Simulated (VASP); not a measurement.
Computed with modified Becke-Johnson potential (mBJ), VASP's PBE PAW potentials (set 64) (plane waves; VASP 6.6.1).

VASP ran on this input.

### INCAR
```
SYSTEM = Sn
PREC = Accurate
ENCUT = 400
EDIFF = 1E-6
NELM = 200
ALGO = Normal
LREAL = .FALSE.
LASPH = .TRUE.
ISMEAR = 0
SIGMA = 0.05
METAGGA = MBJ
LMIXTAU = .TRUE.
LMAXMIX = 4
LWAVE = .FALSE.
LCHARG = .FALSE.
LORBIT = 11
ISIF = 0
```

KPOINTS:
```
Automatic mesh
0
Gamma
4 5 5
0 0 0
```

POSCAR:
```
Sn
12.7444060
  0.4999999850   0.0000000000   0.0000000000
  0.0000000000   0.3699427207   0.0000000000
  0.0000000000   0.0000000000   0.3661451918
Sn
4
Cart
  0.4995210081   0.3699427207   0.3661451918
  0.1254789732   0.3699427207   0.1830725959
  0.2495210156   0.1849713604   0.1830725959
  0.3754789657   0.1849713604   0.0000000000
```

**KPOINTS_OPT**
```
k-points along high-symmetry lines
15
Line-mode
Reciprocal
  0.000000   0.000000   0.000000 ! GAMMA
  0.500000   0.500000   0.000000 ! S

  0.000000   0.000000   0.000000 ! GAMMA
  0.000000   0.000000   0.500000 ! Z

  0.000000   0.000000   0.000000 ! GAMMA
  0.500000   0.000000   0.000000 ! X

  0.000000   0.000000   0.000000 ! GAMMA
  0.000000   0.500000   0.000000 ! Y

  0.000000   0.000000   0.000000 ! GAMMA
  0.500000   0.000000   0.500000 ! U

  0.000000   0.000000   0.000000 ! GAMMA
  0.000000   0.500000   0.500000 ! T

  0.500000   0.500000   0.000000 ! S
  0.500000   0.500000   0.500000 ! R

  0.000000   0.000000   0.500000 ! Z
  0.500000   0.500000   0.500000 ! R
```

POTCAR, in this order: Sn_d (PBE.64 set). Program: vasp_std. Read from the step before: WAVECAR.

Output

**OSZICAR**
```
       N       E                     dE             d eps       ncg     rms          rms(c)
DAV:   1     0.117538696586E+04    0.11754E+04   -0.25765E+00  2412   0.142E+01    0.134E+00
DAV:   2     0.117520379466E+04   -0.18317E+00   -0.15077E+00  1782   0.846E+00    0.191E+00
DAV:   3     0.117526464498E+04    0.60850E-01   -0.10056E-01  2917   0.157E+00    0.193E+00
DAV:   4     0.117509723672E+04   -0.16741E+00   -0.29571E-02  2060   0.147E+00    0.223E+00
DAV:   5     0.117609051705E+04    0.99328E+00   -0.10288E-01  2257   0.341E+00    0.547E-01
DAV:   6     0.117645078555E+04    0.36027E+00   -0.86591E-02  1822   0.262E+00    0.368E-01
DAV:   7     0.117650126516E+04    0.50480E-01   -0.93497E-03  2185   0.509E-01    0.477E-01
DAV:   8     0.117655380133E+04    0.52536E-01   -0.25664E-03  2072   0.453E-01    0.512E-01
DAV:   9     0.117647434138E+04   -0.79460E-01   -0.14899E-02  2219   0.124E+00    0.209E-01
DAV:  10     0.117657982735E+04    0.10549E+00   -0.36732E-03  1911   0.587E-01    0.293E-01
DAV:  11     0.117656835456E+04   -0.11473E-01   -0.88783E-04  2505   0.359E-01    0.234E-01
DAV:  12     0.117655446322E+04   -0.13891E-01   -0.72599E-04  1821   0.264E-01    0.186E-01
DAV:  13     0.117656645713E+04    0.11994E-01   -0.10950E-03  2168   0.286E-01    0.136E-01
DAV:  14     0.117652803719E+04   -0.38420E-01   -0.23409E-03  2457   0.549E-01    0.182E-02
DAV:  15     0.117653075695E+04    0.27198E-02   -0.79456E-05  1857   0.662E-02    0.206E-02
DAV:  16     0.117652516288E+04   -0.55941E-02   -0.28163E-05  2221   0.553E-02    0.103E-02
DAV:  17     0.117652058629E+04   -0.45766E-02   -0.11468E-05  1496   0.198E-02    0.609E-03
DAV:  18     0.117651869613E+04   -0.18902E-02   -0.90489E-06  1471   0.148E-02    0.457E-03
DAV:  19     0.117651775432E+04   -0.94181E-03   -0.16460E-06  1450   0.669E-03    0.336E-03
DAV:  20     0.117651740720E+04   -0.34712E-03   -0.13516E-06  1262   0.944E-03    0.189E-03
DAV:  21     0.117651668283E+04   -0.72437E-03   -0.10494E-06  1155   0.739E-03    0.764E-04
DAV:  22     0.117651644541E+04   -0.23741E-03   -0.20008E-07   949   0.393E-03    0.338E-04
DAV:  23     0.117651644524E+04   -0.17504E-06   -0.10948E-07   954   0.255E-03
   1 F= 0.11765164E+04 E0= 0.11765164E+04  d E =-.272689E-05
       N       E                     dE             ncg
       N       E                     dE             ncg
       N       E                     dE             ncg
       N       E                     dE             ncg
       N       E                     dE             ncg
```

OUTCAR:
```
------------------------ aborting loop because EDIFF is reached ----------------------------------------
  volume of cell :      140.19
      direct lattice vectors                 reciprocal lattice vectors
     6.372202809  0.000000000  0.000000000     0.156931603  0.000000000  0.000000000
     0.000000000  4.714700230  0.000000000     0.000000000  0.212102562  0.000000000
     0.000000000  0.000000000  4.666302979     0.000000000  0.000000000  0.214302416
 POSITION                                       TOTAL-FORCE (eV/Angst)
 -----------------------------------------------------------------------------------
      6.36610      0.00000      0.00000         0.054045     -0.000000     -0.000000
      1.59915      0.00000      2.33315        -0.054045     -0.000000      0.000000
      3.18000      2.35735      2.33315         0.054045      0.000000     -0.000000
      4.78526      2.35735      0.00000        -0.054045     -0.000000      0.000000
 -----------------------------------------------------------------------------------
    total drift:                                0.000000      0.000000      0.000000
  FREE ENERGIE OF THE ION-ELECTRON SYSTEM (eV)
  ---------------------------------------------------
  free  energy   TOTEN  =      1176.5164452395 eV

  energy  without entropy=     1176.5164479664  energy(sigma->0) =     1176.51644660

     CMBJ =    1.0000

     CMBJA=   -0.0120

     CMBJB=    1.0230

     CMBJE=    0.5000

    CMBJ =    1.1954

 total charge

# of ion       s       p       d       tot
------------------------------------------
    1        1.032   1.226   9.965  12.224
    2        1.032   1.226   9.965  12.224
    3        1.032   1.226   9.965  12.224
    4        1.032   1.226   9.965  12.224
--------------------------------------------------
tot          4.129   4.903  39.862  48.894
```
(Selected blocks of OUTCAR.)

### OUTCAR
```
 val. band max:        5.3524059165   @ k =   0.0000   0.0000   0.0000

 cond. band min:       5.5833224558   @ k =   0.0000   0.0000   0.0000


 Fermi energy:         5.4678643188

 k-point     1 :       0.0000    0.0000    0.0000
  band No.  band energies     occupation
      1     -16.7991      2.00000
      2     -16.7911      2.00000
      3     -16.7629      2.00000
      4     -16.7587      2.00000
      5     -16.7473      2.00000
      6     -16.6740      2.00000
      7     -16.6672      2.00000
      8     -16.6555      2.00000
      9     -16.6534      2.00000
     10     -16.5202      2.00000
     11     -16.5201      2.00000
     12     -16.4856      2.00000
     13     -16.4768      2.00000
     14     -16.4334      2.00000
     15     -16.4233      2.00000
     16     -16.4032      2.00000
     17     -16.4011      2.00000
     18     -16.3771      2.00000
     19     -16.3681      2.00000
     20     -16.3621      2.00000
     21      -4.9731      2.00000
     22      -1.8858      2.00000
     23      -1.8541      2.00000
     24       2.8250      2.00000
     25       2.9201      2.00000
     26       4.9359      2.00000
     27       5.2704      2.00000
     28       5.3524      1.99891
     29       5.5833      0.00109
     30       6.3304      0.00000
     31       6.4670      0.00000
     32       7.5423      0.00000
     33       7.6607      0.00000

 k-point     2 :       0.2500    0.0000    0.0000
  band No.  band energies     occupation
      1     -16.7938      2.00000
      2     -16.7855      2.00000
      3     -16.7654      2.00000
      4     -16.7604      2.00000
      5     -16.7546      2.00000
      6     -16.7097      2.00000
      7     -16.6559      2.00000
      8     -16.6546      2.00000
      9     -16.5856      2.00000
     10     -16.5759      2.00000
     11     -16.5449      2.00000
     12     -16.4649      2.00000
     13     -16.4481      2.00000
     14     -16.4267      2.00000
     15     -16.4229      2.00000
...
```

mBJ is a potential without an energy functional, so only the levels count. Unless said otherwise, spin-orbit coupling is left out, though it shifts the bands of the heavy elements here.

The compound is Sn in the diamond structure, grey tin, stable below 13 °C. This cell is a strained film, orthorhombic (Imma), with axes of 6.372, 4.715 and 4.666 Å against 6.489, 4.588 and 4.588 Å for the cubic starting structure. The band edges printed above are those of the 4×5×5 mesh alone; with the k-points along the high-symmetry lines included, there is no gap and the film comes out as a metal.
